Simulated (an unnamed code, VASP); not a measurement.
# HfS2 (1T-HfS2 bilayer, AB) in two plane-wave programs, part 2 of 2

Aim: how closely do two programs agree when they are given the same cell, functional and k mesh? Of the first pair: The structure shown is the start of the unnamed-code relaxation below; VASP solves that cell, so the two are compared at the walk's first step.

VASP 6.6.1 and the unnamed code.

So far: The starting structure; the unnamed code: relaxation, PBE with D3(BJ); VASP: single point, PBE with D3(BJ), start cell, pair 1.

**4. Side by side**

Known differences besides the potentials themselves: the unnamed code cuts the interaction across the vacuum, VASP repeats the sheet with a dipole correction (LDIPOL); the data sets hold 76 valence electrons in the unnamed code (on its default PAW (the set named soft_2) files) and 44 in VASP; the cutoff is 420 eV in the unnamed code and 400 eV in VASP. Total energies have different zeros and are not compared.

Forces (eV/Å; atoms numbered as in POSCAR):

```csv
atom,"unnamed code x, y, z","VASP x, y, z"
S1,"0.000, 0.000, 1.756","0.000, 0.000, 1.819"
S2,"0.000, 0.000, -1.768","0.000, 0.000, -1.831"
S3,"0.000, 0.000, 1.768","0.000, 0.000, 1.831"
S4,"0.000, 0.000, -1.756","0.000, 0.000, -1.819"
Hf5,"0.000, 0.000, 0.021","0.000, 0.000, 0.020"
Hf6,"0.000, 0.000, -0.021","0.000, 0.000, -0.020"
```

The forces differ by 30 meV/Å r.m.s., which is 3.4 % of the r.m.s. force of 0.860 eV/Å (both taken over all components). Where the cell holds vacuum, a pressure given here is an average over it and none of the material.

**5. The unnamed code: relaxation, PBE with D3(BJ)**

This run makes the geometry at which the two programs are then compared.

The structure compared here is the end of the unnamed-code relaxation.

This is the run of step 2 again, met here at its other cell.

**6. VASP: single point, PBE with D3(BJ), relaxed cell, pair 2**

The same cell, functional, mesh and smearing now go to VASP, with its own data sets.

INCAR reads:

```
SYSTEM = HfS2
PREC = Accurate
ENCUT = 400
EDIFF = 1E-06
NELM = 120
ISMEAR = -1
SIGMA = 0.05
LREAL = .FALSE.
ALGO = Normal
GGA = PE
IVDW = 12
NBANDS = 28
LASPH = .TRUE.
LORBIT = 11
LWAVE = .FALSE.
LCHARG = .FALSE.
ISIF = 2
LDIPOL = .TRUE.
IDIPOL = 3
DIPOL = 0.5 0.5 0.275
LVHAR = .TRUE.
GGA_COMPAT = .FALSE.
EFERMI = MIDGAP
NELMDL = -8
KPAR = 2
```

POSCAR reads:

```
HfS2
1.0
    3.6149589548      0.0000000000      0.0000000000
   -1.8074794774      3.1306462885      0.0000000000
    0.0000000000      0.0000000000     42.6486367661
S Hf
4 2
Direct
    0.6666666667      0.3333333333      0.1710542830
    0.3333333333      0.6666666667      0.2392569509
    0.0000000000      0.0000000000      0.3099826065
    0.6666666667      0.3333333333      0.3781852745
    0.0000000000      0.0000000000      0.2051960496
    0.3333333333      0.6666666667      0.3440435079
```

KPOINTS reads:

```
Automatic mesh
0
Gamma
9 9 1
0 0 0
```

The projector-augmented-wave data sets are S and Hf_pv (PBE family, release 64).

Command:

```bash
mpirun -np 2 vasp_std
```

Numbers of over 12 decimals in the logs are rounded to 6 here.

What it wrote:

```text
[... set-up lines as in an earlier step ...]
 entering main loop
       N       E                     dE             d eps       ncg     rms          rms(c)
DAV:   1     0.264401120403E+03    0.26440E+03   -0.16893E+04   856   0.961E+02
DAV:   2    -0.116140369412E+02   -0.27602E+03   -0.27062E+03   928   0.216E+02
DAV:   3    -0.483124731353E+02   -0.36698E+02   -0.36492E+02   760   0.770E+01
DAV:   4    -0.494011990129E+02   -0.10887E+01   -0.10839E+01   920   0.159E+01
[...]
DAV:  26    -0.457863452559E+02   -0.23316E-05   -0.50382E-08   384   0.704E-04    0.263E-03
DAV:  27    -0.457863477244E+02   -0.24686E-05   -0.69477E-08   388   0.716E-04    0.358E-04
DAV:  28    -0.457863482630E+02   -0.53859E-06   -0.18648E-08   336   0.415E-04
   1 F= -.47445182E+02 E0= -.47445181E+02  d E =-.231494E-05
```

Parts of OUTCAR (step 6):

```text
 Edisp (eV)   -1.65883

  Total      -0.50414    -0.50414    -0.40234     0.00000     0.00000     0.00000
  in kB      -1.67348    -1.67348    -1.33557     0.00000     0.00000     0.00000
  external pressure =       -1.56 kB  Pullay stress =        0.00 kB

 POSITION                                       TOTAL-FORCE (eV/Angst)
 -----------------------------------------------------------------------------------
      1.80748      1.04355      7.29523         0.000000     -0.000000      0.062265
     -0.00000      2.08710     10.20398        -0.000000      0.000000     -0.064721
      0.00000      0.00000     13.22034         0.000000     -0.000000      0.064721
      1.80748      1.04355     16.12909        -0.000000      0.000000     -0.062265
      0.00000      0.00000      8.75133         0.000000     -0.000000     -0.000824
     -0.00000      2.08710     14.67299        -0.000000      0.000000      0.000824
 -----------------------------------------------------------------------------------
    total drift:                               -0.000000      0.000000      0.000009

  FREE ENERGIE OF THE ION-ELECTRON SYSTEM (eV)
  ---------------------------------------------------
  free  energy   TOTEN  =       -47.4451821837 eV

  energy  without entropy=      -47.4451798688  energy(sigma->0) =      -47.44518103

[... 1 part as in an earlier step ...]

[... 2 further parts left out ...]
[key lines of the parts left out:]
E-fermi :  -3.1580
```

**7. Differences**

What differs besides the data sets and the points named for the pairs above, as far as they apply: the data sets hold 76 valence electrons in the unnamed code (on its default PAW (the set named soft_2) files) and 44 in VASP. Total energies have different zeros and are not compared.

Both answers:

```
              quantity  unnamed  VASP  difference
gap on the k mesh (eV)   1.068  1.084      -0.016
```

Forces (eV/Å; atoms numbered as in POSCAR):

| atom | unnamed code x, y, z | VASP x, y, z |
| --- | --- | --- |
| S1 | 0.000, 0.000, -0.001 | 0.000, 0.000, 0.062 |
| S2 | 0.000, 0.000, -0.001 | 0.000, 0.000, -0.065 |
| S3 | 0.000, 0.000, 0.001 | 0.000, 0.000, 0.065 |
| S4 | 0.000, 0.000, 0.001 | 0.000, 0.000, -0.062 |
| Hf5 | 0.000, 0.000, 0.000 | 0.000, 0.000, -0.001 |
| Hf6 | 0.000, 0.000, 0.000 | 0.000, 0.000, 0.001 |

The forces differ by 30 meV/Å r.m.s., where the r.m.s. force is 0.001 eV/Å in the unnamed code and 0.030 eV/Å in VASP: the atoms lie near their places of rest in the unnamed code, so a percentage would say little (all taken over all components). A gap on the mesh is an upper bound, since the band edges may lie between its points; neither run holds spin-orbit coupling, which can move the band edges of a compound of Hf. Where the cell holds vacuum, a pressure given here is an average over it and none of the material.

**8. Summary of results**

```json
{"r.m.s. force difference (single point, PBE with D3(BJ), start cell, pair 1)": "3.4 % of the r.m.s. force", "r.m.s. force difference (single point, PBE with D3(BJ), relaxed cell, pair 2)": "30 meV/Å"}
```

What this shows: The r.m.s. force difference is 30 meV/Å (single point, PBE with D3(BJ), relaxed cell, pair 2), beyond the 12 meV/Å picked in this series as the mark of a large difference. The data sets hold unlike numbers of valence electrons (76 in the unnamed code and 44 in VASP), so part of the differences may come from the potentials. What causes the difference of the single point, PBE with D3(BJ), start cell, pair 1 pair stays open here. What causes the difference of the single point, PBE with D3(BJ), relaxed cell, pair 2 pair stays open here. Such differences can come from data sets, numerical settings and the points named under the comparisons, not from the functional's error against experiment.

[Lines on the potential files, build, host, timing and source positions are cut from VASP's logs without a mark.]

[Logs are printed without paths, hosts, clocks, repeated set-up lines and the standing remarks that a program may print on its own settings, such as how far it seeks lower states.]

[Hosts, paths, dates, database ids (printed as entryN), source tags and the programs' standing remarks are cut or masked in the printed files.]

[VASP runs that did not converge can be left out without a line of their own.]
